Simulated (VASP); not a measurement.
Calculation: PBE GGA, VASP's PBE PAW potentials (set 64) (plane waves; VASP).

A VASP calculation is set up with these files.

### INCAR
```
ALGO = Normal
EDIFF = 1E-7
ENCUT = 600
GGA = PE
ISIF = 2
ISMEAR = 0
LASPH = T
LCHARG = F
LMAXMIX = 4
LREAL = F
LWAVE = F
NELM = 100
PREC = Accurate
SIGMA = 0.05
SYSTEM = GaN
```

### KPOINTS
```
Automatic mesh
0
Gamma
 10 10 10
```

POSCAR:
```
GaN
3.2174370
  0.0000000000   0.7071067350   0.7071067350
  0.7071067350   0.0000000000   0.7071067350
  0.7071067350   0.7071067350   0.0000000000
Ga N
1 1
Cartesian
  0.0000000000   0.0310806397  -0.0000000000
  0.3535533675   0.3535533675   0.3535533675
```

POTCAR, in this order: Ga_d N (PBE.64 set). Program: vasp_std.

Problem. Estimate the energy per atom (σ→0), largest force, band gap (on the k-mesh).

Solution. 
The energy per atom (σ→0) is -6.050 eV/atom and the band gap (on the k-mesh) is 1.37 eV. The largest force is 1.111 eV/Å.

OSZICAR:
```
...
DAV:   8    -0.121045035045E+02    0.35668E-02   -0.77980E-02  5145   0.464E+00    0.831E-01
DAV:   9    -0.120988082320E+02    0.56953E-02   -0.23008E-02  6691   0.378E+00    0.205E-01
DAV:  10    -0.120991704893E+02   -0.36226E-03   -0.17150E-03  4857   0.658E-01    0.790E-02
DAV:  11    -0.120991084970E+02    0.61992E-04   -0.27442E-04  6594   0.325E-01    0.110E-02
DAV:  12    -0.120991138642E+02   -0.53672E-05   -0.26957E-05  4972   0.742E-02    0.727E-03
DAV:  13    -0.120991137032E+02    0.16109E-06   -0.15596E-06  5186   0.124E-02    0.220E-03
DAV:  14    -0.120991136471E+02    0.56098E-07   -0.14031E-07  3534   0.389E-03
   1 F= -.12099114E+02 E0= -.12099114E+02  d E =-.938427E-13
```

The compound is GaN in the zinc blende structure, a metastable form; wurtzite is the usual one. This cell was strained or had an atom moved on purpose.
